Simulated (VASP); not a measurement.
A convergence study with VASP on Ru (hcp): one setting is varied, all else stays as given below, so the limit is that of these other settings. The cell's lengths are 1 % over those of the tabulated start and one atom is moved, so it is off equilibrium.

```
CELL_PARAMETERS angstrom
      1.36855    -2.37040     0.00000
      1.36855     2.37040     0.00000
      0.00000     0.00000     4.32280
ATOMIC_POSITIONS crystal
  Ru 0.33333 0.66667 0.25000
  Ru 0.68881 0.35547 0.75000
```

Computed with PBE GGA, VASP's PBE PAW potentials (set 64) (plane waves; VASP 6.6.1). The tightest run used: 1000 eV cut-off, 17×17×10 Γ-centred mesh, first-order Methfessel-Paxton smearing of 0.10 eV, potentials Ru_pv.

The reference is ENCUT = 1000, which took about 9 core-minutes. Times come from single runs on busy shared machines, so they are rough: good to a factor of about 2.

Problem. Of the settings ENCUT = 150; ENCUT = 200; ENCUT = 250; ENCUT = 300; ENCUT = 350; ENCUT = 400; ENCUT = 450; ENCUT = 500; ENCUT = 550; ENCUT = 600; ENCUT = 650; ENCUT = 700; ENCUT = 750; ENCUT = 800; ENCUT = 850; ENCUT = 1000, which is the lowest that keeps the difference from the reference in the stress, largest component (GPa) within 0.5 from there on, and what does it cost?

Solution. ENCUT = 450; its cost over the reference is about 1/4.
| setting | difference in the stress, largest component (GPa) | cost over the reference |
|---|---|---|
| ENCUT = 150 | 674.40 | about 1/10 |
| ENCUT = 200 | 97.87 | about 1/9 |
| ENCUT = 250 | 6.07 | about 1/8 |
| ENCUT = 300 | 0.87 | about 1/7 |
| ENCUT = 350 | 1.90 | about 1/5 |
| ENCUT = 400 | 1.01 | about 1/4 |
| ENCUT = 450 | 0.22 | about 1/4 |
| ENCUT = 500 | 0.08 | about 1/4 |
| ENCUT = 550 | 0.15 | about 1/2 |
| ENCUT = 600 | 0.15 | about 1/2 |
| ENCUT = 650 | 0.08 | about 1/2 |
| ENCUT = 700 | 0.03 | within a factor of 2 |
| ENCUT = 750 | 0.00 | within a factor of 2 |
| ENCUT = 800 | 0.00 | within a factor of 2 |
| ENCUT = 850 | 0.00 | within a factor of 2 |
| ENCUT = 1000 | 0.00 | reference |

Left out are rungs that failed or repeat a setting and relaxations that didn't move; long series are thinned to 24 rows.

The compound is Ru in the hcp structure. The cell was not relaxed at this level, it is distorted from the ideal structure.
